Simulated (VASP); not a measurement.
Consider the following.

```
CELL_PARAMETERS angstrom
      9.31125     0.00000     0.00000
      0.00000     9.31125     0.00000
      0.00000     0.00000     8.90603
ATOMIC_POSITIONS crystal
  Ti 0.00000 0.00000 0.00000
  Ti 0.25000 0.25000 0.16667
  Ti 0.00000 0.00000 0.33333
  Ti 0.25000 0.25000 0.50000
  Ti 0.00000 0.00000 0.66667
  Ti 0.25000 0.25000 0.83333
  Ti 0.00000 0.50000 0.00000
  Ti 0.25000 0.75000 0.16667
  Ti 0.00000 0.50000 0.33333
  Ti 0.25000 0.75000 0.50000
  Ti 0.00000 0.50000 0.66667
  Ti 0.25000 0.75000 0.83333
  Ti 0.50000 0.00000 0.00000
  Ti 0.75000 0.25000 0.16667
  Ti 0.50000 0.00000 0.33333
  Ti 0.75000 0.25000 0.50000
  Ti 0.50000 0.00000 0.66667
  Ti 0.75000 0.25000 0.83333
  Ti 0.50413 0.49611 0.99836
  Ti 0.75000 0.75000 0.16667
  Ti 0.75000 0.75000 0.50000
  Ti 0.49542 0.50343 0.66735
  Ti 0.75000 0.75000 0.83333
  O  0.15250 0.15250 0.00000
  O  0.40250 0.09750 0.16667
  O  0.09750 0.40250 0.16667
  O  0.34750 0.34750 0.00000
  O  0.15250 0.15250 0.33333
  O  0.40250 0.09750 0.50000
  O  0.09750 0.40250 0.50000
  O  0.35102 0.34503 0.32961
  O  0.15250 0.15250 0.66667
  O  0.40250 0.09750 0.83333
  O  0.09750 0.40250 0.83333
  O  0.34750 0.34750 0.66667
  O  0.15250 0.65250 0.00000
  O  0.39986 0.60139 0.16874
  O  0.09750 0.90250 0.16667
  O  0.34750 0.84750 0.00000
  O  0.15250 0.65250 0.33333
  O  0.40739 0.60062 0.49979
  O  0.09750 0.90250 0.50000
  O  0.34750 0.84750 0.33333
  O  0.15250 0.65250 0.66667
  O  0.40250 0.59750 0.83333
  O  0.09750 0.90250 0.83333
  O  0.34750 0.84750 0.66667
  O  0.65250 0.15250 0.00000
  O  0.90250 0.09750 0.16667
  O  0.60214 0.40198 0.16545
  O  0.84750 0.34750 0.00000
  O  0.65250 0.15250 0.33333
  O  0.90250 0.09750 0.50000
  O  0.59748 0.40037 0.50246
  O  0.84750 0.34750 0.33333
  O  0.65250 0.15250 0.66667
  O  0.90250 0.09750 0.83333
  O  0.59750 0.40250 0.83333
  O  0.84750 0.34750 0.66667
  O  0.65250 0.65250 0.00000
  O  0.90250 0.59750 0.16667
  O  0.59750 0.90250 0.16667
  O  0.84750 0.84750 0.00000
  O  0.65317 0.64973 0.33156
  O  0.90250 0.59750 0.50000
  O  0.59750 0.90250 0.50000
  O  0.84750 0.84750 0.33333
  O  0.65250 0.65250 0.66667
  O  0.90250 0.59750 0.83333
  O  0.59750 0.90250 0.83333
  O  0.84750 0.84750 0.66667
  Ta 0.49958 0.50221 0.33851
```

Level of theory: PBE GGA, VASP's PBE PAW potentials (set 64) (plane waves; VASP). Run with PREC = Normal, LREAL = Auto, ISYM = 0, EDIFF = 1E-5, 400 eV cut-off, 1×1×1 Γ-centred mesh, Gaussian smearing of 0.050 eV, potentials Ti O Ta. Starting moments (MAGMOM): 72*0.0139. The cell's moment is fixed (NUPDOWN = 1).

The supercell is sampled at Γ alone, which is coarse: total energies, pressure and levels can be off, energies of defects by several tenths of an eV.

### Question
The ions are relaxed. Give the cell that the relaxation ends in.

### Answer

```
CELL_PARAMETERS angstrom
      9.31125     0.00000     0.00000
      0.00000     9.31125     0.00000
      0.00000     0.00000     8.90603
ATOMIC_POSITIONS crystal
  Ti 0.00073 0.99910 0.99905
  Ti 0.24689 0.24733 0.16466
  Ti 0.00011 0.99981 0.33325
  Ti 0.24681 0.24716 0.50186
  Ti 0.99922 0.00077 0.66771
  Ti 0.25218 0.25251 0.83339
  Ti 0.99979 0.49998 0.00004
  Ti 0.24761 0.75236 0.16629
  Ti 0.99992 0.50016 0.33341
  Ti 0.24640 0.75383 0.50037
  Ti 0.00002 0.50006 0.66668
  Ti 0.24810 0.75180 0.83340
  Ti 0.49991 0.00010 0.00003
  Ti 0.75379 0.24633 0.16636
  Ti 0.49981 0.00004 0.33335
  Ti 0.75274 0.24717 0.50048
  Ti 0.49983 0.99991 0.66667
  Ti 0.75176 0.24824 0.83335
  Ti 0.50063 0.49931 0.99566
  Ti 0.75291 0.75326 0.16470
  Ti 0.75284 0.75317 0.50206
  Ti 0.49899 0.50048 0.67153
  Ti 0.74733 0.74762 0.83329
  O  0.15216 0.15186 0.99934
  O  0.40191 0.09767 0.16673
  O  0.09813 0.40177 0.16673
  O  0.34857 0.34791 0.00095
  O  0.15175 0.15166 0.33336
  O  0.40205 0.09787 0.50000
  O  0.09806 0.40172 0.49981
  O  0.34809 0.34756 0.33329
  O  0.15211 0.15184 0.66735
  O  0.40230 0.09794 0.83320
  O  0.09822 0.40191 0.83338
  O  0.34798 0.34845 0.66573
  O  0.15235 0.65232 0.99985
  O  0.40159 0.59866 0.16593
  O  0.09806 0.90204 0.16679
  O  0.34784 0.84787 0.99985
  O  0.15272 0.65215 0.33345
  O  0.40162 0.59904 0.50085
  O  0.09790 0.90241 0.50019
  O  0.34789 0.84775 0.33331
  O  0.15256 0.65215 0.66680
  O  0.40204 0.59835 0.83371
  O  0.09806 0.90199 0.83300
  O  0.34786 0.84795 0.66694
  O  0.65238 0.15231 0.99987
  O  0.90250 0.09786 0.16646
  O  0.59918 0.40136 0.16557
  O  0.84813 0.34772 0.99977
  O  0.65218 0.15266 0.33322
  O  0.90217 0.09790 0.49989
  O  0.59889 0.40122 0.50146
  O  0.84768 0.34794 0.33341
  O  0.65259 0.15202 0.66689
  O  0.90218 0.09802 0.83367
  O  0.59842 0.40192 0.83311
  O  0.84813 0.34764 0.66681
  O  0.65229 0.65181 0.00101
  O  0.90258 0.59824 0.16673
  O  0.59843 0.90212 0.16677
  O  0.84841 0.84805 0.99938
  O  0.65287 0.65204 0.33328
  O  0.90261 0.59828 0.49997
  O  0.59826 0.90200 0.49975
  O  0.84856 0.84846 0.33336
  O  0.65206 0.65204 0.66568
  O  0.90244 0.59802 0.83321
  O  0.59829 0.90201 0.83339
  O  0.84835 0.84815 0.66732
  Ta 0.50049 0.49973 0.33369
``` The cell ends with 1.00 μB, on the first 30 sites 0.09 0.05 0.08 0.05 0.09 0.06 0.03 0.03 0.03 0.03 0.03 0.04 0.03 0.03 0.03 0.03 0.03 0.04 0.09 0.05 0.05 0.09 0.06 -0.01 0.00 0.00 -0.01 0.00 0.00 0.00 μB.

### Question
How much energy does the relaxation gain?

### Answer
The energy (σ→0) changes by -4.8 meV/atom, in 16 ionic steps.

The cell is a supercell with a defect, built from TiO2 (rutile): Ta_Ti.
